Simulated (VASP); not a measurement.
Output of a VASP run:

OUTCAR:
```
 ion  position               nearest neighbor table
   1  0.000  0.000  0.000-   2 3.34   2 3.34   2 3.34   2 3.34   2 3.34   2 3.34
   2  0.500  0.500  0.500-   1 3.34   1 3.34   1 3.34   1 3.34   1 3.34   1 3.34
  LATTYP: Found a face centered cubic cell.
 ALAT       =     6.6719880000
 Subroutine PRICEL returns:
 Original cell was already a primitive cell.
 Subroutine GETGRP returns: Found 48 space group operations
The static configuration has the point symmetry O_h .
The dynamic configuration has the point symmetry O_h .
The overall configuration has the point symmetry O_h .
 Subroutine INISYM returns: Found 48 space group operations
 Subroutine IBZKPT returns following result:
 Found     35 irreducible k-points:

 Following reciprocal coordinates:
            Coordinates               Weight
  0.000000  0.000000  0.000000      1.000000
  0.111111  0.000000  0.000000      8.000000
  0.222222  0.000000  0.000000      8.000000
  0.333333  0.000000  0.000000      8.000000
  0.444444  0.000000  0.000000      8.000000
  0.111111  0.111111  0.000000      6.000000
  0.222222  0.111111  0.000000     24.000000
  0.333333  0.111111  0.000000     24.000000
  0.444444  0.111111  0.000000     24.000000
 -0.444444  0.111111  0.000000     24.000000
 -0.333333  0.111111  0.000000     24.000000
 -0.222222  0.111111  0.000000     24.000000
 -0.111111  0.111111  0.000000     12.000000
  0.222222  0.222222  0.000000      6.000000
  0.333333  0.222222  0.000000     24.000000
  0.444444  0.222222  0.000000     24.000000
 -0.444444  0.222222  0.000000     24.000000
 -0.333333  0.222222  0.000000     24.000000
 -0.222222  0.222222  0.000000     12.000000
  0.333333  0.333333  0.000000      6.000000
  0.444444  0.333333  0.000000     24.000000
 -0.444444  0.333333  0.000000     24.000000
 -0.333333  0.333333  0.000000     12.000000
  0.444444  0.444444  0.000000      6.000000
 -0.444444  0.444444  0.000000     12.000000
  0.333333  0.222222  0.111111     24.000000
  0.444444  0.222222  0.111111     48.000000
 -0.444444  0.222222  0.111111     48.000000
  0.444444  0.333333  0.111111     24.000000
 -0.444444  0.333333  0.111111     48.000000
 -0.333333  0.333333  0.111111     48.000000
 -0.222222  0.333333  0.111111     24.000000
 -0.444444  0.444444  0.111111     24.000000
 -0.333333  0.444444  0.111111     24.000000
 -0.333333  0.444444  0.222222     24.000000
   k-points           NKPTS =     35   k-points in BZ     NKDIM =     35   number of bands    NBANDS=     24
   number of dos      NEDOS =    301   number of ions     NIONS =      2
   total plane-waves  NPLWV =  21952
   dimension x,y,z NGX =    28 NGY =   28 NGZ =   28
   dimension x,y,z NGXF=    56 NGYF=   56 NGZF=   56
   ions per type =               1   1
   PREC   = accura    normal or accurate (medium, high low for compatibility)
   ISTART =      0    job   : 0-new  1-cont  2-samecut
   ICHARG =      2    charge: 1-file 2-atom 10-const
   ISPIN  =      1    spin polarized calculation?
   LNONCOLLINEAR =      T non collinear calculations
   LSORBIT =      T    spin-orbit coupling
   INIWAV =      1    electr: 0-lowe 1-rand  2-diag
   ENCUT  =  300.0 eV  22.05 Ry    4.70 a.u.   6.66  6.66  6.66*2*pi/ulx,y,z
   NELM   =    100;   NELMIN=  2; NELMDL= -5     # of ELM steps
   EDIFF  = 0.1E-05   stopping-criterion for ELM
   LREAL  =      F    real-space projection
   NLSPLINE    = F    spline interpolate recip. space projectors
   LMAXMIX     =    4 max onsite mixed and CHGCAR
   VOSKOWN=      0    Vosko Wilk Nusair interpolation
   EDIFFG = 0.1E-04   stopping-criterion for IOM
   NSW    =      0    number of steps for IOM
   NBLOCK =      1;   KBLOCK =      1    inner block; outer block
   IBRION =     -1    ionic relax: 0-MD 1-quasi-New 2-CG
   NFREE  =      0    steps in history (QN), initial steepest desc. (CG)
   ISIF   =      2    stress and relaxation
   ISYM   =      2    0-nonsym 1-usesym 2-fastsym
   TEIN   =    0.0    initial temperature
...
```

### OSZICAR
```
       N       E                     dE             d eps       ncg     rms          rms(c)
DAV:   1     0.636067019227E+02    0.63607E+02   -0.51234E+03  1696   0.751E+02
DAV:   2    -0.363529876246E+01   -0.67242E+02   -0.64244E+02  2144   0.193E+02
DAV:   3    -0.834449511049E+01   -0.47092E+01   -0.46856E+01  2760   0.415E+01
DAV:   4    -0.853659933654E+01   -0.19210E+00   -0.19179E+00  2456   0.737E+00
DAV:   5    -0.853956488916E+01   -0.29656E-02   -0.29654E-02  2416   0.894E-01    0.226E+01
DAV:   6    -0.843709003285E+01    0.10247E+00   -0.19663E-01  2128   0.251E+00    0.138E+01
DAV:   7    -0.843145259632E+01    0.56374E-02   -0.69899E-02  2376   0.159E+00    0.818E+00
DAV:   8    -0.844093542862E+01   -0.94828E-02   -0.37137E-02  2248   0.143E+00    0.416E-01
DAV:   9    -0.844073651283E+01    0.19892E-03   -0.80575E-03  2384   0.452E-01    0.176E-01
DAV:  10    -0.844101534814E+01   -0.27884E-03   -0.49212E-04  2272   0.135E-01    0.101E-01
DAV:  11    -0.844117747724E+01   -0.16213E-03   -0.96442E-05  2040   0.752E-02    0.315E-02
DAV:  12    -0.844120356586E+01   -0.26089E-04   -0.17056E-05  2184   0.255E-02    0.158E-02
DAV:  13    -0.844121052545E+01   -0.69596E-05   -0.62378E-06  1752   0.163E-02    0.126E-02
DAV:  14    -0.844121014334E+01    0.38210E-06   -0.73722E-07  1824   0.587E-03
   1 F= -.84412101E+01 E0= -.84412101E+01  d E =-.533180E-13  mag=    -0.0000     0.0000     0.0000
```

**OUTCAR**
```
------------------------ aborting loop because EDIFF is reached ----------------------------------------
  FORCE on cell =-STRESS in cart. coord.  units (eV):
  Direction    XX          YY          ZZ          XY          YZ          ZX
  --------------------------------------------------------------------------------------
  Total        0.3520362      0.3520362      0.3520362      0.0000000      0.0000000      0.0000000
  in kB        7.5961265      7.5961265      7.5961265      0.0000000      0.0000000      0.0000000
  external PRESSURE =       7.5961265 kB  Pullay stress =       0.0000000 kB
  volume of cell :       74.25
      direct lattice vectors                 reciprocal lattice vectors
     0.000000000  3.335994000  3.335994000    -0.149880365  0.149880365  0.149880365
     3.335994000  0.000000000  3.335994000     0.149880365 -0.149880365  0.149880365
     3.335994000  3.335994000  0.000000000     0.149880365  0.149880365 -0.149880365
 POSITION                                       TOTAL-FORCE (eV/Angst)
 -----------------------------------------------------------------------------------
      0.00000      0.00000      0.00000         0.000000     -0.000000      0.000000
      3.33599      3.33599      3.33599        -0.000000      0.000000     -0.000000
 -----------------------------------------------------------------------------------
    total drift:                               -0.000000      0.000000      0.000000
  FREE ENERGIE OF THE ION-ELECTRON SYSTEM (eV)
  ---------------------------------------------------
  free  energy   TOTEN  =        -8.4412101433 eV

  energy  without entropy=       -8.4412101433  energy(sigma->0) =       -8.44121014

 total charge

# of ion       s       p       d       tot
------------------------------------------
    1        2.009   5.781   0.189   7.979
    2        1.337   2.150   0.004   3.491
--------------------------------------------------
tot          3.346   7.931   0.193  11.470

 magnetization (x)

# of ion       s       p       d       tot
------------------------------------------
    1       -0.000   0.000   0.000  -0.000
    2       -0.000   0.000   0.000   0.000
--------------------------------------------------
tot         -0.000   0.000   0.000   0.000

 magnetization (y)

# of ion       s       p       d       tot
------------------------------------------
    1       -0.000  -0.000   0.000  -0.000
    2       -0.000   0.000  -0.000   0.000
--------------------------------------------------
tot         -0.000   0.000  -0.000  -0.000

 magnetization (z)

# of ion       s       p       d       tot
------------------------------------------
    1        0.000   0.000  -0.000  -0.000
    2        0.000   0.000   0.000   0.000
--------------------------------------------------
tot          0.000   0.000  -0.000   0.000

 Ion:    1  E_soc:     -0.1758694

 Ion:    2  E_soc:     -0.1816085
```
(Selected blocks of OUTCAR.)

**POSCAR**
```
SrTe
1
    0.0000000000     3.3359940000     3.3359940000
    3.3359940000     0.0000000000     3.3359940000
    3.3359940000     3.3359940000     0.0000000000
Sr Te
1 1
Direct
  0.0000000000   0.0000000000   0.0000000000
  0.5000000000   0.5000000000   0.5000000000
```

### Question
Write an INCAR and KPOINTS that could have produced this output.

### Answer
Several could match; the one computed here: the input of the run itself, PBE GGA with spin-orbit coupling, plane waves, VASP's PBE PAW potentials (set 64).

### KPOINTS
```
Automatic
0
Gamma
 9 9 9
0 0 0
```

INCAR:
```
# general
SYSTEM        = SrTe
PREC          = Accurate
ENCUT         = 300
LREAL         = .FALSE.
LASPH         = .TRUE.

# electronic loop
EDIFF         = 1E-6
NELM          = 100
ALGO          = Normal
LMAXMIX       = 4

# smearing
ISMEAR        = -1
SIGMA         = 0.01

# functional
GGA           = PE
GGA_COMPAT    = .FALSE.

# spin
MAGMOM        = 6*0.0
LSORBIT       = .TRUE.
LNONCOLLINEAR = .TRUE.

# ions
ISIF          = 2

# output
LWAVE         = .FALSE.
LCHARG        = .FALSE.
LORBIT        = 11
```

POTCAR, in this order: Sr_sv Te (PBE.64 set). Program: vasp_ncl.

At this cut-off the stress carries a Pulay error, which pulls relaxed volumes low.

The structure is a typed SrTe crystal (Fm-3m). The cell was not relaxed at this level. The run is one of a series of settings (GGA_COMPAT = .FALSE., LNONCOLLINEAR = .TRUE., LSORBIT = .TRUE., MAGMOM = 0.0 0.0 0.0 0.0 0.0 0.0, program vasp_ncl against the base run), some of them coarse on purpose.
